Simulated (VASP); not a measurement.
Calculation: r2SCAN meta-GGA, VASP's PBE PAW potentials (set 64) (plane waves; VASP).

VASP input:

File KPOINTS:
```
Automatic mesh
0
Gamma
7 7 7
0 0 0
```

### INCAR
```
ALGO = Normal
EDIFF = 1E-6
EDIFFG = -0.02
ENCUT = 520
IBRION = 2
ISIF = 3
ISMEAR = 1
LASPH = .True.
LCHARG = .False.
LMAXMIX = 6
LMIXTAU = .True.
LREAL = .False.
LWAVE = .False.
METAGGA = R2SCAN
NELM = 100
NSW = 60
PREC = Accurate
SIGMA = 0.1
SYSTEM = Cu3Au
```

**POSCAR**
```
Cu3Au
1.0
  3.7420340262   0.0000000000   0.0000000000
  0.0000000000   3.7420340262   0.0000000000
  0.0000000000   0.0000000000   3.7420340262
Cu Au
3 1
Cart
  0.0000000000   1.8710170131   1.8710170131
  1.8710170131   0.0000000000   1.8710170131
  1.8710170131   1.8710170131   0.0000000000
  0.0000000000   0.0000000000   0.0000000000
```

POTCAR, in this order: Cu Au (PBE.64 set). Program: vasp_std.

The resulting files:

**OSZICAR**
```
       N       E                     dE             d eps       ncg     rms          rms(c)
DAV:   1     0.287844199181E+03    0.28784E+03   -0.21497E+04  1088   0.282E+03
DAV:   2    -0.597395263004E+02   -0.34758E+03   -0.33785E+03  1044   0.455E+02
DAV:   3    -0.934336706051E+02   -0.33694E+02   -0.32327E+02  1294   0.185E+02
DAV:   4    -0.945549834735E+02   -0.11213E+01   -0.11139E+01  1464   0.363E+01
DAV:   5    -0.945686212765E+02   -0.13638E-01   -0.13635E-01  1514   0.349E+00    0.161E+01
DAV:   6    -0.849219352450E+02    0.96467E+01   -0.44001E+01  1168   0.144E+02    0.930E+00
DAV:   7    -0.832353880806E+02    0.16865E+01   -0.95514E+00  1130   0.943E+01    0.484E+00
DAV:   8    -0.832735976084E+02   -0.38210E-01   -0.47452E-01  1368   0.729E+00    0.339E+00
DAV:   9    -0.832550705233E+02    0.18527E-01   -0.23495E-01  1590   0.117E+01    0.156E+00
DAV:  10    -0.832581670418E+02   -0.30965E-02   -0.12322E-01  1608   0.862E+00    0.298E-01
DAV:  11    -0.832612621104E+02   -0.30951E-02   -0.15060E-02  1376   0.116E+00    0.333E-01
DAV:  12    -0.832611636442E+02    0.98466E-04   -0.59476E-03  1324   0.197E+00    0.871E-02
DAV:  13    -0.832611560680E+02    0.75762E-05   -0.57547E-04  1532   0.436E-01    0.187E-02
DAV:  14    -0.832611549592E+02    0.11088E-05   -0.58566E-05  1432   0.791E-02    0.511E-03
DAV:  15    -0.832611840466E+02   -0.29087E-04   -0.20541E-05  1296   0.561E-02    0.158E-02
DAV:  16    -0.832611835616E+02    0.48504E-06   -0.56344E-06  1176   0.430E-02
   1 F= -.83261184E+02 E0= -.83260489E+02  d E =-.832612E+02
       N       E                     dE             d eps       ncg     rms          rms(c)
DAV:   1    -0.832887745990E+02   -0.27591E-01   -0.44880E-01  1176   0.127E+01    0.133E+00
DAV:   2    -0.832695206201E+02    0.19254E-01   -0.22386E-01  1140   0.115E+01    0.575E-01
DAV:   3    -0.832617423965E+02    0.77782E-02   -0.49877E-02  1170   0.669E+00    0.277E-01
DAV:   4    -0.832613164865E+02    0.42591E-03   -0.23980E-03  1556   0.772E-01    0.209E-01
DAV:   5    -0.832610841593E+02    0.23233E-03   -0.95494E-04  1660   0.753E-01    0.639E-02
DAV:   6    -0.832611077417E+02   -0.23582E-04   -0.29881E-04  1322   0.233E-01    0.387E-02
DAV:   7    -0.832611027054E+02    0.50363E-05   -0.63911E-05  1558   0.122E-01    0.817E-03
DAV:   8    -0.832611095880E+02   -0.68826E-05   -0.90621E-06  1132   0.317E-02    0.664E-03
DAV:   9    -0.832611071505E+02    0.24375E-05   -0.36624E-07   588   0.127E-02    0.206E-03
DAV:  10    -0.832611068879E+02    0.26256E-06   -0.29524E-07   546   0.683E-03
   2 F= -.83261107E+02 E0= -.83260403E+02  d E =0.766736E-04
       N       E                     dE             d eps       ncg     rms          rms(c)
DAV:   1    -0.832699507097E+02   -0.88436E-02   -0.14289E-01  1178   0.720E+00    0.730E-01
DAV:   2    -0.832640170431E+02    0.59337E-02   -0.66977E-02  1140   0.628E+00    0.303E-01
DAV:   3    -0.832616824580E+02    0.23346E-02   -0.14573E-02  1172   0.355E+00    0.162E-01
DAV:   4    -0.832614939158E+02    0.18854E-03   -0.69197E-04  1574   0.462E-01    0.116E-01
DAV:   5    -0.832613744563E+02    0.11946E-03   -0.29334E-04  1638   0.426E-01    0.380E-02
DAV:   6    -0.832613695801E+02    0.48761E-05   -0.91816E-05  1384   0.137E-01    0.198E-02
DAV:   7    -0.832613694418E+02    0.13831E-06   -0.18431E-05  1572   0.652E-02    0.374E-03
DAV:   8    -0.832613718057E+02   -0.23639E-05   -0.20878E-06   788   0.162E-02    0.304E-03
DAV:   9    -0.832613730374E+02   -0.12317E-05   -0.29874E-07   534   0.895E-03    0.104E-03
DAV:  10    -0.832613732365E+02   -0.19910E-06   -0.95763E-08   532   0.408E-03
   3 F= -.83261373E+02 E0= -.83260675E+02  d E =-.189675E-03
```

**OUTCAR**
```
------------------------ aborting loop because EDIFF is reached ----------------------------------------
  FORCE on cell =-STRESS in cart. coord.  units (eV):
  Direction    XX          YY          ZZ          XY          YZ          ZX
  --------------------------------------------------------------------------------------
  Total       -0.0213086     -0.0213086     -0.0213086      0.0000000      0.0000000     -0.0000000
  in kB       -0.6531983     -0.6531983     -0.6531983      0.0000000      0.0000000     -0.0000000
  external PRESSURE =      -0.6531983 kB  Pullay stress =       0.0000000 kB
  volume of cell :       52.27
      direct lattice vectors                 reciprocal lattice vectors
     3.738865846 -0.000000000 -0.000000000     0.267460787 -0.000000000 -0.000000000
     0.000000000  3.738865846 -0.000000000     0.000000000  0.267460787 -0.000000000
     0.000000000  0.000000000  3.738865846     0.000000000  0.000000000  0.267460787
 POSITION                                       TOTAL-FORCE (eV/Angst)
 -----------------------------------------------------------------------------------
      0.00000      1.86943      1.86943         0.000000      0.000000      0.000000
      1.86943     -0.00000      1.86943        -0.000000      0.000000      0.000000
      1.86943      1.86943     -0.00000        -0.000000     -0.000000      0.000000
      0.00000      0.00000      0.00000        -0.000000     -0.000000      0.000000
 -----------------------------------------------------------------------------------
    total drift:                                0.000000      0.000000      0.000000
  FREE ENERGIE OF THE ION-ELECTRON SYSTEM (eV)
  ---------------------------------------------------
  free  energy   TOTEN  =       -83.2613732365 eV

  energy  without entropy=      -83.2592794543  energy(sigma->0) =      -83.26067531

 reached required accuracy - stopping structural energy minimisation
```
(Selected blocks of OUTCAR.)

File CONTCAR:
```
Cu3Au
   1.00000000000000
     3.7388658464353699   -0.0000000000000000   -0.0000000000000000
     0.0000000000000000    3.7388658464353699   -0.0000000000000000
     0.0000000000000000    0.0000000000000000    3.7388658464353699
  Cu              Au
     3     1
Direct
     0.0000000000000000    0.5000000000000000    0.5000000000000000
     0.5000000000000000    0.0000000000000000    0.5000000000000000
     0.5000000000000000    0.5000000000000000    0.0000000000000000
     0.0000000000000000    0.0000000000000000    0.0000000000000000
```

The compound is Cu3Au in the L1_2 structure. This run relaxes it. Symmetry was kept, so distortions that lower it aren't found. The start is the result of an earlier pass.
